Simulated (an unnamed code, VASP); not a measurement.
# InSe (In2Se2 bilayer, AB) in two plane-wave programs

Aim: how closely do two programs agree when they are given the same cell, functional and k mesh? The cell is taken from a series of runs on this material, whose earlier steps may have relaxed, scaled, displaced or heated it; both programs get it as it stands.

Main program and level: unnamed code; plane waves, with VASP 6.6.1 beside it; PBE with D3(BJ).

### Step 1. The starting structure

The cell holds 8 atoms: 4 Se and 4 In. Its edges and angles: a = 4.031 Å, b = 4.031 Å, c = 31.709 Å, α = 90.0°, β = 90.0°, γ = 120.0°. Vacuum lies along c.

Structure file:

```xyz
8
Lattice="4.0311 0.0000 0.0000 -2.0156 3.4911 0.0000 0.0000 0.0000 31.7086" Properties=species:S:1:pos:R:3
Se    0.0000    2.3274    9.0000
Se    0.0000    2.3274   14.3742
Se    2.0156    1.1637   17.3328
Se    2.0156    1.1637   22.7086
In    4.0311    0.0000   10.2924
In    4.0311    0.0000   13.0872
In    0.0000    2.3274   18.6215
In    0.0000    2.3274   21.4163
```

### Step 2. VASP: single point, PBE with D3(BJ)

A single point takes one fixed geometry, so differences don't come from the geometry; what else differs is listed under the comparison.

Lines of VASP's logs that name or quote its potential files are left out.

File INCAR:

```
SYSTEM = InSe
PREC = Accurate
ENCUT = 400
EDIFF = 1E-06
NELM = 120
ISMEAR = -1
SIGMA = 0.02585
LREAL = .FALSE.
ALGO = Normal
GGA = PE
IVDW = 12
NBANDS = 47
LORBIT = 11
LWAVE = .FALSE.
LCHARG = .FALSE.
ISIF = 2
LDIPOL = .TRUE.
IDIPOL = 3
DIPOL = 0.5 0.5 0.5
LVHAR = .TRUE.
LASPH = .TRUE.
GGA_COMPAT = .FALSE.
EFERMI = MIDGAP
NELMDL = -8
KPAR = 2
```

File POSCAR:

```
InSe
1.0
    4.0311414640      0.0000000000      0.0000000000
   -2.0155707320      3.4910709141      0.0000000000
    0.0000000000      0.0000000000     31.7085818814
Se In
4 4
Direct
    0.3333333333      0.6666666667      0.2838348316
    0.3333333333      0.6666666667      0.4533217945
    0.6666666666      0.3333333334      0.5466285000
    0.6666666666      0.3333333334      0.7161651684
    1.0000000000      0.0000000000      0.3245921750
    1.0000000000      0.0000000000      0.4127321639
    0.3333333333      0.6666666667      0.5872691175
    0.3333333333      0.6666666667      0.6754101462
```

File KPOINTS:

```
Automatic mesh
0
Gamma
12 12 1
0 0 0
```

Potentials, in the order of the species: Se and In_d (PBE family, release 64).

On the command line:

```sh
mpirun -np 2 vasp_std
```

Numbers of over 12 decimals in the logs are rounded to 6 here.

What it wrote:

```text
[banner, memory and clock lines left out]
running    2 mpi-ranks, on    1 nodes
 distrk:  each k-point on    1 cores,    2 groups
 distr:  one band on    1 cores,    1 groups

 POSCAR found type information on POSCAR SeIn
 POSCAR found :  2 types and       8 ions
 LDA part: xc-table for (Slater+PW92), standard interpolation
 POSCAR, INCAR and KPOINTS ok, starting setup
 FFT: planning ... GRIDC
 FFT: planning ... GRID_SOFT
 FFT: planning ... GRID
 WAVECAR not read
 entering main loop
       N       E                     dE             d eps       ncg     rms          rms(c)
DAV:   1     0.648311623466E+03    0.64831E+03   -0.28973E+04  1914   0.124E+03
DAV:   2     0.546541341316E+02   -0.59366E+03   -0.57889E+03  2000   0.342E+02
DAV:   3    -0.253543588522E+02   -0.80008E+02   -0.78667E+02  2228   0.161E+02
DAV:   4    -0.291364723712E+02   -0.37821E+01   -0.37688E+01  2121   0.384E+01
DAV:   5    -0.292799688294E+02   -0.14350E+00   -0.14347E+00  2390   0.698E+00
DAV:   6    -0.292867559323E+02   -0.67871E-02   -0.67870E-02  2937   0.132E+00
DAV:   7    -0.292868526081E+02   -0.96676E-04   -0.96675E-04  2830   0.151E-01
DAV:   8    -0.292868553446E+02   -0.27365E-05   -0.27365E-05  2528   0.236E-02    0.901E+00
DAV:   9    -0.283839456625E+02    0.90291E+00   -0.16500E+00  2278   0.171E+01    0.563E+00
DAV:  10    -0.283721280831E+02    0.11818E-01   -0.10645E+00  2579   0.614E+00    0.122E+00
DAV:  11    -0.283596059332E+02    0.12522E-01   -0.10394E-01  2661   0.366E+00    0.826E-01
DAV:  12    -0.283617372349E+02   -0.21313E-02   -0.22212E-02  2311   0.778E-01    0.270E-01
DAV:  13    -0.283619494129E+02   -0.21218E-03   -0.18201E-03  2532   0.474E-01    0.117E-01
DAV:  14    -0.283622006500E+02   -0.25124E-03   -0.73721E-04  2516   0.174E-01    0.384E-02
[...]
DAV:  20    -0.283624787977E+02   -0.23435E-04   -0.65120E-07  1494   0.979E-03    0.214E-03
DAV:  21    -0.283625045223E+02   -0.25725E-04   -0.29155E-06  1560   0.472E-03    0.110E-03
DAV:  22    -0.283625087772E+02   -0.42549E-05   -0.25445E-07  1437   0.757E-03    0.562E-04
DAV:  23    -0.283625110144E+02   -0.22372E-05   -0.55729E-08  1325   0.263E-03    0.598E-04
DAV:  24    -0.283625137827E+02   -0.27682E-05   -0.87829E-08  1390   0.352E-03    0.377E-04
DAV:  25    -0.283625154601E+02   -0.16774E-05   -0.62077E-08  1381   0.159E-03    0.220E-04
DAV:  26    -0.283625173074E+02   -0.18473E-05   -0.47171E-08  1304   0.104E-03    0.131E-04
DAV:  27    -0.283625177880E+02   -0.48057E-06   -0.10993E-08  1264   0.115E-03
   1 F= -.30439850E+02 E0= -.30439850E+02  d E =-.101049E-09
```

Hardware: 2 MPI ranks of Intel Xeon Platinum 8488C (Sapphire Rapids), shared host.

Parts of OUTCAR (step 2):

```text
ion  position               nearest neighbor table
   1  0.333  0.667  0.284-   5 2.66   5 2.66   5 2.66
   2  0.333  0.667  0.453-   6 2.66   6 2.66   6 2.66
   3  0.667  0.333  0.547-   7 2.66   7 2.66   7 2.66
   4  0.667  0.333  0.716-   8 2.66   8 2.66   8 2.66
   5  0.000  0.000  0.325-   1 2.66   1 2.66   1 2.66   6 2.79
   6  0.000  0.000  0.413-   2 2.66   2 2.66   2 2.66   5 2.79
   7  0.333  0.667  0.587-   3 2.66   3 2.66   3 2.66   8 2.79
   8  0.333  0.667  0.675-   4 2.66   4 2.66   4 2.66   7 2.79

  LATTYP: Found a hexagonal cell.
 ALAT       =     4.0311414640
 C/A-ratio  =     7.8659065093

 Subroutine GETGRP returns: Found  6 space group operations
 (whereof  6 operations were pure point group operations)

The static configuration has the point symmetry C_3v.

 Found     19 irreducible k-points:

   k-points           NKPTS =     19   k-points in BZ     NKDIM =     19   number of bands    NBANDS=     47

   dimension x,y,z NGX =    28 NGY =   28 NGZ =  210
   dimension x,y,z NGXF=    56 NGYF=   56 NGZF=  420

   ENCUT  =  400.0 eV  29.40 Ry    5.42 a.u.   6.57  6.57 51.71*2*pi/ulx,y,z

   NELECT =      76.0000    total number of electrons

 k-points in reciprocal lattice and weights: Automatic mesh
   0.00000000  0.00000000  0.00000000       0.007
   0.08333333 -0.00000000  0.00000000       0.042
   0.16666667  0.00000000  0.00000000       0.042
   0.25000000 -0.00000000  0.00000000       0.042
   0.33333333 -0.00000000  0.00000000       0.042
   0.41666667  0.00000000  0.00000000       0.042
   0.50000000 -0.00000000  0.00000000       0.021
   0.08333333  0.08333333  0.00000000       0.042
   0.16666667  0.08333333  0.00000000       0.083
[...]
0.33333333  0.25000000  0.00000000       0.083
   0.33333333  0.33333333  0.00000000       0.014

 dipolmoment           0.000000      0.000000     -0.000383 electrons x Angstroem

 average (electrostatic) potential at core
       1 -58.4568       2 -58.5140       3 -58.5157       4 -58.4627       5-101.5902
       6-101.6082       7-101.6146       8-101.5978

 E-fermi :  -0.2004

 k-point     1 :       0.0000    0.0000    0.0000
  band No.  band energies     occupation
    ...
     34      -1.5205      2.00000
     35      -1.5205      2.00000
     36      -1.4701      2.00000
     37      -1.4701      2.00000
     38      -0.8082      2.00000
     39       0.2890      0.00000
     40       0.9986      0.00000
     41       1.7165      0.00000
     42       1.7859      0.00000
     43       3.9072      0.00000
    ...

 k-point     2 :       0.0833   -0.0000    0.0000
  band No.  band energies     occupation
    ...
     34      -1.6345      2.00000
     35      -1.6000      2.00000
     36      -1.5372      2.00000
     37      -1.3317      2.00000
     38      -0.7473      2.00000
     39       0.7132      0.00000
     40       1.2338      0.00000
     41       2.0973      0.00000
     42       2.1233      0.00000
     43       3.5377      0.00000
    ...

 k-point     3 :       0.1667    0.0000    0.0000
  band No.  band energies     occupation
    ...
     34      -1.8465      2.00000
     35      -1.8030      2.00000
     36      -1.7162      2.00000
     37      -1.2594      2.00000
     38      -0.7932      2.00000
     39       1.3223      0.00000
     40       1.5652      0.00000
     41       2.3652      0.00000
     42       2.4455      0.00000
     43       3.2943      0.00000
    ...

 Edisp (eV)   -2.07733

  Total      -0.00383    -0.00383    -0.03948    -0.00000     0.00000     0.00000
  in kB      -0.01374    -0.01374    -0.14174    -0.00000     0.00000     0.00000
  external pressure =       -0.06 kB  Pullay stress =        0.00 kB

  energy-cutoff  :      400.00
  volume of cell :      446.23
      direct lattice vectors                 reciprocal lattice vectors
     4.031141464  0.000000000  0.000000000     0.248068694  0.143222528  0.000000000
    -2.015570732  3.491070914  0.000000000     0.000000000  0.286445055  0.000000000
     0.000000000  0.000000000 31.708581881     0.000000000  0.000000000  0.031537204

 POSITION                                       TOTAL-FORCE (eV/Angst)
 -----------------------------------------------------------------------------------
     -0.00000      2.32738      9.00000        -0.000000      0.000000     -0.013485
     -0.00000      2.32738     14.37419         0.000000     -0.000000      0.015421
      2.01557      1.16369     17.33281         0.000000     -0.000000     -0.015626
      2.01557      1.16369     22.70858         0.000000     -0.000000      0.013809
      0.00000      0.00000     10.29236        -0.000000     -0.000000      0.014301
      0.00000      0.00000     13.08715        -0.000000     -0.000000     -0.017720
     -0.00000      2.32738     18.62147         0.000000     -0.000000      0.017856
     -0.00000      2.32738     21.41630        -0.000000     -0.000000     -0.014554
 -----------------------------------------------------------------------------------
    total drift:                                0.000001     -0.000001     -0.001190

  FREE ENERGIE OF THE ION-ELECTRON SYSTEM (eV)
  ---------------------------------------------------
  free  energy   TOTEN  =       -30.4398499453 eV

  energy  without entropy=      -30.4398499452  energy(sigma->0) =      -30.43984995

 vacuum level on the upper side and lower side of the slab         4.888         4.893

 total charge
# of ion       s       p       d       tot
------------------------------------------
    1        1.471   2.332   0.021   3.824
    2        1.474   2.330   0.023   3.827
    3        1.475   2.330   0.022   3.827
    4        1.471   2.332   0.021   3.824
    5        0.858   0.655   9.882  11.395
    6        0.860   0.658   9.882  11.400
    7        0.860   0.656   9.882  11.398
    8        0.858   0.655   9.882  11.395
--------------------------------------------------
tot          9.327  11.948  39.615  60.890

[... 3 further parts left out ...]
```

### Step 3. The unnamed code: single point, PBE with D3(BJ)

The unnamed code runs on its default PAW (the set named soft_2) files.

The same cell, functional, mesh and smearing now go to the unnamed code, which takes its cutoff from its data sets.

File input.yaml:

```yaml
crystal:
  lattice:
    - [4.031141464, 0.0, 0.0]
    - [-2.015570732, 3.4910709141, 0.0]
    - [0.0, 0.0, 31.7085818814]
  atoms:
    - { symbol: Se, position: [0.3333333333, 0.6666666667, 0.2838348316] }
    - { symbol: In, position: [0.0, 0.0, 0.324592175] }
    - { symbol: In, position: [0.0, 0.0, 0.4127321639] }
    - { symbol: Se, position: [0.3333333333, 0.6666666667, 0.4533217945] }
    - { symbol: Se, position: [0.6666666667, 0.3333333333, 0.5466285] }
    - { symbol: In, position: [0.3333333333, 0.6666666667, 0.5872691175] }
    - { symbol: In, position: [0.3333333333, 0.6666666667, 0.6754101462] }
    - { symbol: Se, position: [0.6666666667, 0.3333333333, 0.7161651684] }
kpoints:
  mp_grid: { grid: [12, 12, 1] }
  band_path:
    path: [[0, 0, 0], [0.5, 0, 0], [0.33333333, 0.33333333, 0], [0, 0, 0]]
    npoints: 16
hamiltonian:
  xc: pbe
  dispersion: d3bj
scf:
  occupations: { method: fermi_dirac, width: 0.02585 }
  convergence: { dr2_threshold: 1.0e-10 }
efield:
  axis: 3
  dipole_correction: true
  ramp_position: 0.97
  ramp_width: 0.06
  amplitude: 0
output:
  dos: { projected: true, e_range: [-6, 5] }
  write_potential: true
  write_density: true
  volumetric_format: npy
  elf: true
```

On the command line:

```sh
dft run input.yaml --threads 4 --pin off --max-ram 8192MiB --backend cpu --events-out ev --progress --plain --runs-dir out
```

What it wrote:

```text
Engine: dft, x86_64-unknown-linux-gnu
Pseudopotentials: kind: paw
Pseudopotential: Se, paw, valence charge 16, recommended cutoff 420 eV (normal), Se.paw
Pseudopotential: In, paw, valence charge 13, recommended cutoff 420 eV (normal), In.paw
Functional definition: PBE
  parameter kappa = 0.804
  parameter beta = 0.066725
  exchange = pbe_x(kappa = kappa, mu = beta*pi^2/3)
  correlation = pbe_c(beta = beta)
Crystal: 8 atoms, lattice volume = 446.235 Å³
Basis set: ecut = 420 eV, 8757 PW (Γ)
Bands: 70, of which v1, the nominal top of the filled ones, is band 58 counted from 1 (57 counted from 0)
Symmetry: 6 space group operations
Space group: P3m1 (ITA 156), of the structure as read, at distance tolerance 7.6e-5 Å
k-points: 19 of 144 (time reversal used)
Non-local potential: Se, projectors of the file, l = 0: 2, l = 1: 2, l = 2: 3, l = 3: 1
Non-local potential: In, projectors of the file, l = 0: 2, l = 1: 2, l = 2: 2, l = 3: 2
PAW form: soft (Blöchl's): semilocal exchange-correlation on the pseudo side does not see the compensation charge
PAW one-centre angular grid: Se, 590 points (default); XC on 64 Gauss nodes
PAW one-centre angular grid: In, 590 points (default); XC on 64 Gauss nodes
Initial density: superposition of atomic densities (neutral atoms: chi_scale 0, normalization atom), corrected by the library's trained network
Initial wavefunctions: pseudopotential atomic-orbital guess
Functional: x = pbe(κ = 0.804, μ = 0.219515), c = pbe(β = 0.066725)
SCF iter   1: F=—  HF=-44273.897789 eV  |F-HF|=—  |Δ(HF+E_count)|=         —  Δρ=1.60e-3  dr2=7.46e-2  ethr=1.77e-3  p=-0.001 e·Å  D=-4.16e-4 V/Å  ΔV_dip=0.01 eV  dr2_dipole=6.78e-5  V_vac-E_F(+/−)=5.22/5.21 eV  ⟨swp⟩=7.3  Hψ=5708  notcnv=0  defer=5
efield: sawtooth ramp at fractional position 0.9700 (set: `efield.ramp_position`, or a place that a band, a saddle search or an elastic batch's reference lends), width 0.0600; the density the first Hamiltonian is built on has a dipole p = -0.001 e·Å; the dipole correction subtracts the counter field D = -4.16e-4 V/Å, which shifts the + side's vacuum level by +0.01 eV against the − side's; the planar-averaged density in the ramp window peaks in size at 1.0e-5 e/Å³
preconditioner: auto → Resta (q_TF=auto, 2.180 Å⁻¹)  ε∞=2.2  [insulator: Δε(μ)=1.049 eV  Ē_g=13.860 eV  σ=0.026 eV  W_gap=1.00  n_scr=98 (ndim 8)  ℏωp=15.3 eV  f_vac=0.480  D(μ)=0.00/eV (n_scr^D=0)  ε∞_Penn≈2.2  vacuum switching on, ρ_ref=1.4e-2 e/Å³]
SCF iter   2: F=—  HF=-44273.901293 eV  |F-HF|=—  |Δ(HF+E_count)|=   3.50e-3  Δρ=1.38e-3  dr2=1.12e-1  ethr=6.43e-5  p=0.003 e·Å  D=1.32e-3 V/Å  ΔV_dip=-0.04 eV  dr2_dipole=2.02e-4  V_vac-E_F(+/−)=4.91/4.95 eV  ⟨swp⟩=2.8  Hψ=1834  notcnv=0  defer=138
SCF iter   3: F=—  HF=-44273.890376 eV  |F-HF|=—  |Δ(HF+E_count)|=   1.09e-2  Δρ=4.12e-4  dr2=3.15e-3  ethr=6.43e-5  p=-0.000 e·Å  D=-1.17e-4 V/Å  ΔV_dip=0.00 eV  dr2_dipole=1.37e-5  V_vac-E_F(+/−)=5.11/5.11 eV  ⟨swp⟩=2.2  Hψ=1453  notcnv=0  defer=138
SCF iter   4: F=—  HF=-44273.890363 eV  |F-HF|=—  |Δ(HF+E_count)|=   1.29e-5  Δρ=2.06e-4  dr2=2.69e-4  ethr=2.72e-6  p=0.001 e·Å  D=4.13e-4 V/Å  ΔV_dip=-0.01 eV  dr2_dipole=8.97e-6  V_vac-E_F(+/−)=5.08/5.10 eV  ⟨swp⟩=2.0  Hψ=1407  notcnv=0  defer=138
SCF iter   5: F=—  HF=-44273.890492 eV  |F-HF|=—  |Δ(HF+E_count)|=   1.30e-4  Δρ=6.99e-5  dr2=6.34e-5  ethr=2.32e-7  p=-0.001 e·Å  D=-3.26e-4 V/Å  ΔV_dip=0.01 eV  dr2_dipole=3.60e-5  V_vac-E_F(+/−)=5.09/5.08 eV  ⟨swp⟩=2.0  Hψ=1544  notcnv=0  defer=138
SCF iter   6: F=—  HF=-44273.890508 eV  |F-HF|=—  |Δ(HF+E_count)|=   1.60e-5  Δρ=4.86e-5  dr2=6.24e-5  ethr=5.47e-8  p=0.002 e·Å  D=6.87e-4 V/Å  ΔV_dip=-0.02 eV  dr2_dipole=4.46e-5  V_vac-E_F(+/−)=5.07/5.10 eV  ⟨swp⟩=2.0  Hψ=1382  notcnv=0  defer=138
SCF iter   7: F=—  HF=-44273.890503 eV  |F-HF|=—  |Δ(HF+E_count)|=   5.18e-6  Δρ=1.62e-5  dr2=1.64e-6  ethr=5.38e-8  p=0.000 e·Å  D=1.99e-4 V/Å  ΔV_dip=-0.01 eV  dr2_dipole=3.36e-7  V_vac-E_F(+/−)=5.08/5.09 eV  ⟨swp⟩=2.0  Hψ=1351  notcnv=0  defer=138
SCF iter   8: F=—  HF=-44273.890622 eV  |F-HF|=—  |Δ(HF+E_count)|=   1.18e-4  Δρ=5.63e-6  dr2=1.77e-7  ethr=1.41e-9  p=0.000 e·Å  D=1.58e-4 V/Å  ΔV_dip=-0.00 eV  dr2_dipole=6.91e-11  V_vac-E_F(+/−)=5.08/5.09 eV  ⟨swp⟩=2.0  Hψ=1646  notcnv=0  defer=138
SCF iter   9: F=—  HF=-44273.890622 eV  |F-HF|=—  |Δ(HF+E_count)|=   2.38e-7  Δρ=1.86e-6  dr2=5.32e-8  ethr=1.52e-10  p=0.000 e·Å  D=1.60e-4 V/Å  ΔV_dip=-0.01 eV  dr2_dipole=8.35e-11  V_vac-E_F(+/−)=5.08/5.09 eV  ⟨swp⟩=2.0  Hψ=1874  notcnv=0  defer=138
SCF iter  10: F=—  HF=-44273.890622 eV  |F-HF|=—  |Δ(HF+E_count)|=   9.12e-9  Δρ=7.88e-7  dr2=3.80e-9  ethr=4.58e-11  p=0.000 e·Å  D=1.59e-4 V/Å  ΔV_dip=-0.01 eV  dr2_dipole=2.96e-11  V_vac-E_F(+/−)=5.08/5.09 eV  ⟨swp⟩=2.0  Hψ=1436  notcnv=0  defer=138
SCF iter  11: F=—  HF=-44273.890622 eV  |F-HF|=—  |Δ(HF+E_count)|=   4.15e-9  Δρ=3.05e-7  dr2=3.23e-10  ethr=3.27e-12  p=0.000 e·Å  D=1.59e-4 V/Å  ΔV_dip=-0.01 eV  dr2_dipole=3.89e-15  V_vac-E_F(+/−)=5.08/5.09 eV  ⟨swp⟩=2.2  Hψ=1940  notcnv=0  defer=138
SCF iter  12: F=-44273.890622 eV  HF=-44273.890622 eV  |F-HF|=5.09e-11  |Δ(HF+E_count)|=  8.00e-10  Δρ=7.74e-8  dr2=8.59e-11  ethr=1.00e-12  p=0.000 e·Å  D=1.59e-4 V/Å  ΔV_dip=-0.01 eV  dr2_dipole=6.95e-13  V_vac-E_F(+/−)=5.08/5.09 eV  ⟨swp⟩=11.2  Hψ=5009  notcnv=0
SCF 1 converged in 12 iterations: F = -44273.890622 eV  dr2 = 8.59e-11
  greatest PAW one-centre occupation: 1.000 electrons in one spin orbital (limit 2), on the Se atom at site 3 (counted from 0), in its partial waves of l = 2
NSCF: frozen V_eff on 49 k-points
efield: sawtooth ramp at fractional position 0.9700 (kept from the solve that this one continues, or follows in the run), width 0.0600; the density the first Hamiltonian is built on has a dipole p = 0.000 e·Å; the dipole correction subtracts the counter field D = 1.59e-4 V/Å, which shifts the + side's vacuum level by -0.01 eV against the − side's; the planar-averaged density in the ramp window peaks in size at 9.4e-6 e/Å³
WARN: The output density's exchange-correlation potential varies sharply where the density is thin. Do not read a vacuum level from v_tot or v_xc, or from such a field of the output density. On a cell that repeats whose density bears no net charge and no dipole along the vacuum's axis use v_es (v_loc + v_h of the components); under efield.dipole_correction with no amplitude use v_es + v_field, which holds any externa [...]
SCF converged after 12 iterations
Free energy (F): -44273.890622 eV
Harris-Foulkes:  -44273.890622 eV  (|F-HF|=5.09e-11)
Internal energy: -44273.890622 eV  (E = F + TS)
E sigma→0 (E₀):  -44273.890622 eV
Fermi energy:    1.471810 eV
Dipole field:    D = 0.000158 V/Å  (p = 0.000390 e·Å, saw-weighted, corrected)
Work function:   Φ+ = 5.0822 eV   Φ− = 5.0872 eV
Levels:          The Fermi level and band energies are counted from a zero that moves with the ramp; work functions are not
--- Per-component energies (eV) ---
  E_band       = -2511.741099
  E_kinetic    = 1444.142466
  E_local      = -122576.388022  (includes V_loc(G=0)·N_el)
  E_nonlocal   = -914.099335
  E_hartree    = 60330.686455
  E_xc         = -1276.807020
  E_vxc        = -788.106844  (∫ρ·V_xc dr)
  E_paw        = -24265.527944  (= ΣΔE_a)
  E_vpaw       = -338.661364  (= ΣTr[D̂ρ^β])
  E_aug_tail   = -0.002304  (compensation charges beyond the density's cutoff)
  E_efield     = 0.000000  (sawtooth field / dipole correction)
  E_vefield    = 0.000004  (∫n·V_field dr)
  E_ewald      = 42986.182753
  E_disp       = -2.077672  (pairwise vdW)
  E_smearing   = -0.000000  (= −TS)
  E_closure    = -0.000000  (closes the sum)
  Σ components = -44273.890622   (vs F -44273.890622, Δ=0.00e0)
--- Band table (eV; the first three rows and the last of 19) ---
  k-point 0: bands = [... 54 lower, 0.1487, 0.1996, 0.1996, 0.8571, 1.9644, 2.6734, 3.3919, 3.4650, ... 8 higher]
  k-point 1: bands = [... 54 lower, 0.0692, 0.1326, 0.3345, 0.9172, 2.3871, 2.9079, 3.7725, 3.8010, ... 8 higher]
  k-point 2: bands = [... 54 lower, -0.1335, -0.0461, 0.4055, 0.8707, 2.9946, 3.2378, 4.0380, 4.1200, ... 8 higher]
  k-point 18: bands = [... 54 lower, -0.8293, -0.7102, -0.5173, -0.3561, 3.0591, 3.1455, 3.6512, 3.6911, ... 8 higher]
```

Elapsed: 60 s, on 4 threads of Intel Xeon at 2.50GHz (Skylake/Cascade Lake), shared host; peak memory 1.7 GiB.

### Step 4. Side by side

Known differences besides the potentials themselves: the data sets hold 116 valence electrons in the unnamed code (on its default PAW (the set named soft_2) files) and 76 in VASP; the cutoff is 420 eV in the unnamed code and 400 eV in VASP. Total energies have different zeros and are not compared.

The two programs side by side:

```tsv
quantity	unnamed code	VASP	difference
gap on the k mesh (eV)	1.047	1.036	+0.011
```

A gap on the mesh is an upper bound, since the band edges may lie between its points. Where the cell holds vacuum, a pressure given here is an average over it and none of the material.

### Step 5. What came out

| Item | Value |
| --- | --- |
| difference in gap on the k mesh (single point, PBE with D3(BJ)) | 0.011 eV |

In words: The difference in gap on the k mesh is 0.011 eV (single point, PBE with D3(BJ)), within the 0.08 eV picked in this series as the mark of a large difference. The data sets hold unlike numbers of valence electrons (116 in the unnamed code and 76 in VASP), so part of the differences may come from the potentials. How closely two codes agree says nothing of how well the functional describes the real material.

[Lines on the potential files, build, host, timing and source positions are cut from VASP's logs without a mark.]

[Logs are printed without paths, hosts, clocks, repeated set-up lines and the standing remarks that a program may print on its own settings, such as how far it seeks lower states.]

[Hosts, paths, dates, database ids (printed as entryN), source tags and the programs' standing remarks are cut or masked in the printed files.]

[VASP runs that did not converge can be left out without a line of their own.]
